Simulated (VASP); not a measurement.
All values below come from PBE GGA, VASP's PBE PAW potentials (set 64) (plane waves; VASP 6.6.1).

VASP input:

File KPOINTS:
```
Automatic mesh
0
Gamma
1 1 1
0 0 0
```

**POSCAR**
```
Ga35N35Si
1
    4.8683178927    -8.4321738171     0.0000000000
    4.8683178927     8.4321738171     0.0000000000
    0.0000000000     0.0000000000    10.5562839806
Ga N Si
35 35 1
Direct
  0.2226917750   0.1103230700   0.2487360902
  0.1109757049   0.2218717557   0.9987574794
  0.2227600816   0.1109897191   0.7508475662
  0.1084795915   0.2180718289   0.5008772203
  0.2197915568   0.4430985931   0.2397825414
  0.1111157685   0.5555591648   0.9987403948
  0.2221643046   0.4443747536   0.7479763253
  0.1084259903   0.5568178488   0.5007894289
  0.2226014091   0.7785944368   0.2487042765
  0.1112263549   0.8888294600   0.9996389996
  0.2228334800   0.7782695377   0.7507996657
  0.1114763295   0.8889463208   0.5012076784
  0.5555693037   0.1108586008   0.2493932327
  0.4445730656   0.2225543761   0.9998824994
  0.5557801966   0.1110919405   0.7514359307
  0.4426674197   0.2213296916   0.5021065978
  0.5538883515   0.4448834439   0.2496599949
  0.4441322284   0.5551629953   0.9984327026
  0.5575513283   0.4429024666   0.7492201021
  0.5539360365   0.7752753760   0.2496315410
  0.4445672757   0.8883586168   0.9998190956
  0.5575361111   0.7810256382   0.7491669908
  0.4427205750   0.8877965350   0.5021101425
  0.8860857484   0.1096662030   0.2486748814
  0.7775597386   0.2219694001   0.9996018714
  0.8889541758   0.1118259399   0.7509800677
  0.7755550782   0.2209530300   0.5021211818
  0.8859957536   0.4427637041   0.2486781653
  0.7773590247   0.5555480341   0.9996682571
  0.8889681280   0.4434565887   0.7510126112
  0.7820384621   0.5595909716   0.5025574184
  0.8891377435   0.7777443766   0.2489961134
  0.7771806601   0.8881200798   0.9997431113
  0.8901927893   0.7782639250   0.7520928706
  0.7820364185   0.8888723235   0.5025951325
  0.2225933262   0.1131250216   0.4376493865
  0.1098851940   0.2211901582   0.1897626372
  0.2221164660   0.1114859979   0.9387879377
  0.1121801465   0.2233745443   0.6868526088
  0.1097857721   0.5549413015   0.1897265160
  0.2230526316   0.4446913641   0.9359766722
  0.1121711322   0.5553215177   0.6868366486
  0.2226522882   0.7760475780   0.4376055555
  0.1112403556   0.8887655982   0.1882402002
  0.2221565981   0.7771166286   0.9387433783
  0.1117456364   0.8891375598   0.6885948616
  0.5542457601   0.1103227649   0.4385287856
  0.4451387161   0.2237119692   0.1897324866
  0.5550425311   0.1106759402   0.9391909766
  0.4446361269   0.2222877917   0.6885965669
  0.5472669436   0.4546914583   0.4444323288
  0.4416984159   0.5540119626   0.1888485883
  0.5547991114   0.4451992823   0.9364303056
  0.4474556688   0.5569519138   0.6715441303
  0.5471964211   0.7588601064   0.4444409343
  0.4450295853   0.8875900567   0.1897593500
  0.5546863079   0.7758429858   0.9364272328
  0.4447327893   0.8888207770   0.6885429338
  0.8872443340   0.1106643574   0.4379102398
  0.7771466651   0.2217231842   0.1880730147
  0.8892517339   0.1108456249   0.9389109688
  0.7776741588   0.2219910034   0.6892332809
  0.8872856692   0.4430118089   0.4379637264
  0.7751733912   0.5546264772   0.1895308656
  0.8893258070   0.4448036858   0.9389359139
  0.7789289743   0.5559988416   0.6889468221
  0.8903478358   0.7783718313   0.4377754134
  0.7752119857   0.8869391705   0.1896569792
  0.8888366033   0.7776308487   0.9395669876
  0.7789409530   0.8892493324   0.6889547015
  0.4626650051   0.5644938083   0.5056618848
```

INCAR:
```
SYSTEM = Ga35N35Si
PREC = Normal
ENCUT = 400
EDIFF = 1E-6
NELM = 100
ALGO = Fast
LREAL = Auto
LASPH = .TRUE.
ISMEAR = 0
SIGMA = 0.05
GGA = PE
LMAXMIX = 4
LWAVE = .TRUE.
LCHARG = .FALSE.
NELMIN = 4
ISYM = 0
NELECT = 283.0
ISPIN = 2
NUPDOWN = 1
MAGMOM = 71*0.0141
LORBIT = 11
LHYPERFINE = .TRUE.
```

POTCAR, in this order: Ga N Si (PBE.64 set). Program: vasp_gam. Read from the step before: WAVECAR.

What VASP printed:

**OSZICAR**
```
       N       E                     dE             d eps       ncg     rms          rms(c)
DAV:   1    -0.429654936641E+03   -0.42965E+03   -0.26318E-05   952   0.177E-02    0.463E-03
RMM:   2    -0.429654935200E+03    0.14415E-05   -0.60058E-06   779   0.591E-03    0.236E-03
RMM:   3    -0.429654934860E+03    0.34019E-06   -0.59612E-06   685   0.356E-03    0.196E-03
RMM:   4    -0.429654934799E+03    0.60809E-07   -0.66006E-07   532   0.170E-03
   1 F= -.42965493E+03 E0= -.42965493E+03  d E =-.401288E-13  mag=     1.0000
```

OUTCAR:
```
------------------------ aborting loop because EDIFF is reached ----------------------------------------
  FORCE on cell =-STRESS in cart. coord.  units (eV):
  Direction    XX          YY          ZZ          XY          YZ          ZX
  --------------------------------------------------------------------------------------
  Total      -15.7390561    -16.8035626    -22.9840138     -1.2424030     -0.7061024      1.2212900
  in kB      -29.0957614    -31.0636448    -42.4890397     -2.2967490     -1.3053253      2.2577188
  external PRESSURE =     -34.2161486 kB  Pullay stress =       0.0000000 kB
  volume of cell :      866.68
      direct lattice vectors                 reciprocal lattice vectors
     4.868317893 -8.432173817  0.000000000     0.102704879 -0.059296690  0.000000000
     4.868317893  8.432173817  0.000000000     0.102704879  0.059296690  0.000000000
     0.000000000  0.000000000 10.556283981     0.000000000  0.000000000  0.094730305
 POSITION                                       TOTAL-FORCE (eV/Angst)
 -----------------------------------------------------------------------------------
      1.62122     -0.94751      2.62573        -0.005360      0.003198      0.005049
      1.62041      0.93509     10.54317         0.005627     -0.003034     -0.002682
      1.62480     -0.94247      7.92616         0.002257     -0.004120     -0.003371
      1.58976      0.92410      5.28740        -0.009490      0.007479     -0.005822
      3.22716      1.88296      2.53121        -0.001763     -0.007267     -0.008922
      3.24559      3.74762     10.54299        -0.000361     -0.004181     -0.002175
      3.24492      1.87372      7.89585        -0.006109     -0.003371     -0.001736
      3.23862      3.78092      5.28648         0.010516      0.000763     -0.002558
      4.87414      4.68823      2.62539        -0.003283     -0.001731      0.002814
      4.86859      6.55688     10.55247         0.000850      0.000767     -0.003682
      4.87369      4.68353      7.92565         0.004262      0.022203     -0.005507
      4.87038      6.55576      5.29089         0.002899      0.004009      0.007033
      3.24438     -3.74988      2.63267        -0.006161      0.001225      0.003751
      3.24779     -1.87210     10.55504        -0.002109      0.002898      0.000233
      3.24655     -3.74969      7.93237         0.006266      0.004727     -0.000956
      3.23255     -1.86636      5.30038         0.005923     -0.003806      0.006202
      4.86234     -0.91915      2.63548         0.000070      0.008961     -0.002450
      4.86489      0.93623     10.53974        -0.000118     -0.002761      0.003352
      4.87053     -0.96674      7.90898        -0.001152     -0.002222     -0.001086
      6.47102      1.86637      2.63518        -0.008890     -0.005612      0.007047
      6.48911      3.74213     10.55437        -0.006414     -0.003026      0.004848
      6.51654      1.88450      7.90842         0.011203     -0.002340      0.004587
      6.47738      3.75296      5.30042        -0.001415     -0.004677      0.001443
      4.84764     -6.54690      2.62508        -0.002947     -0.002790     -0.003176
      4.86603     -4.68483     10.55208        -0.005141      0.001840      0.001406
      4.87212     -6.55288      7.92756        -0.005757      0.001429     -0.009883
      4.85132     -4.67650      5.30053        -0.009551      0.007658     -0.012401
      6.46882     -3.73741      2.62512         0.001453      0.006011      0.001145
      6.48902     -1.87035     10.55278        -0.003349      0.004464      0.011497
      6.48667     -3.75663      7.92790        -0.004770      0.001851     -0.005511
      6.53148     -1.87572      5.30514         0.009566     -0.001773      0.005100
      8.11491     -0.93929      2.62847        -0.008858      0.002228      0.009576
      8.10721      0.93546     10.55357         0.003191     -0.001461      0.014903
      8.12258     -0.94380      7.93931         0.006361      0.000563     -0.013675
      8.13451      0.90086      5.30554         0.001593     -0.001479      0.002635
      1.63438     -0.92306      4.61995         0.000635     -0.011363     -0.003738
      1.61178      0.93854      2.00319        -0.000989      0.006983     -0.003857
      1.62408     -0.93286      9.91011         0.006015     -0.007093      0.001684
      1.63359      0.93761      7.25061         0.005080      0.004290      0.002905
      3.23610      3.75363      2.00281        -0.003406      0.003453     -0.001077
      3.25079      1.86890      9.88044        -0.001885      0.004817      0.003531
      3.24957      3.73672      7.25044        -0.000498     -0.007919     -0.005070
      4.86199      4.66633      4.61949        -0.006389     -0.007887      0.003570
      4.86835      6.55623      1.98712        -0.001447      0.005905     -0.004697
      4.86478      4.67952      9.90964         0.000437     -0.004766      0.001760
      4.87262      6.55510      7.26900        -0.000010     -0.008567      0.004403
      3.23533     -3.74324      4.62923         0.006526     -0.001583     -0.005242
      3.25618     -1.86711      2.00287        -0.008317      0.000920      0.011827
      3.24093     -3.74698      9.91437        -0.002391      0.005919     -0.001581
      3.24680     -1.87488      7.26902         0.011250     -0.003715     -0.007792
      4.87785     -0.78061      4.69155        -0.007503     -0.001785      0.008761
      4.84743      0.94705      1.99354        -0.006166     -0.002808     -0.002174
      4.86831     -0.92416      9.88522         0.000088     -0.002359      0.004745
      4.88978      0.92329      7.08901         0.001715     -0.005639      0.004702
      6.35830      1.78478      4.69164         0.003744      0.009702      0.005412
      6.48762      3.73175      2.00315         0.002709      0.006377      0.001484
      6.47744      1.86483      9.88519         0.001157     -0.002022      0.000881
      6.49216      3.74463      7.26845         0.000776     -0.006228     -0.000482
      4.85814     -6.54826      4.62270         0.007292     -0.009194      0.008050
      4.86282     -4.68343      1.98535         0.000088      0.003910     -0.006166
      4.86879     -6.56366      9.91141        -0.006457     -0.003934     -0.002860
      4.86669     -4.68562      7.27574         0.006433     -0.000355      0.003756
      6.47631     -3.74619      4.62327        -0.003497      0.003720     -0.005049
      6.47389     -1.85969      2.00074         0.001761     -0.002371      0.009467
      6.49497     -3.74829      9.91167         0.002980      0.002978     -0.006505
      6.49885     -1.87979      7.27272         0.003292      0.006081     -0.002500
      8.12386     -0.94420      4.62128        -0.000037      0.000886     -0.002428
      8.09188      0.94210      2.00207         0.003724     -0.003229     -0.006721
      8.11289     -0.93771      9.91834         0.000705      0.002236     -0.009586
      8.12128      0.93014      7.27280        -0.005370     -0.000499     -0.002023
      5.00054      0.85864      5.33791         0.008915     -0.001479     -0.004418
 -----------------------------------------------------------------------------------
    total drift:                               -0.025345      0.016206     -0.347649
  FREE ENERGIE OF THE ION-ELECTRON SYSTEM (eV)
  ---------------------------------------------------
  free  energy   TOTEN  =      -429.6549347988 eV

  energy  without entropy=     -429.6549347988  energy(sigma->0) =     -429.65493480

 total charge

# of ion       s       p       d       tot
------------------------------------------
    1        0.991   1.338   0.358   2.687
    2        0.990   1.327   0.353   2.670
    3        0.991   1.329   0.353   2.674
    4        1.026   1.201   0.274   2.501
    5        1.021   1.236   0.302   2.559
    6        0.990   1.326   0.353   2.669
    7        0.993   1.292   0.341   2.626
    8        1.026   1.200   0.274   2.500
    9        0.991   1.339   0.358   2.688
   10        0.990   1.337   0.356   2.684
   11        0.991   1.329   0.353   2.673
   12        0.998   1.315   0.342   2.654
   13        0.990   1.333   0.355   2.678
...
```
(Selected blocks of OUTCAR.)

At this cut-off the stress carries a Pulay error, which pulls relaxed volumes low. The cell is charged, with a uniform compensating background.  The supercell is sampled at Γ alone, which is coarse: total energies, pressure and levels can be off, energies of defects by several tenths of an eV.

The cell is a supercell with a defect, built from GaN (wurtzite): Si_Ga-vac_N, charge +1. The unpaired electron is spread over the whole cell, as in a conduction-band state, so the energy isn't that of a +1 defect with the electron bound to it.
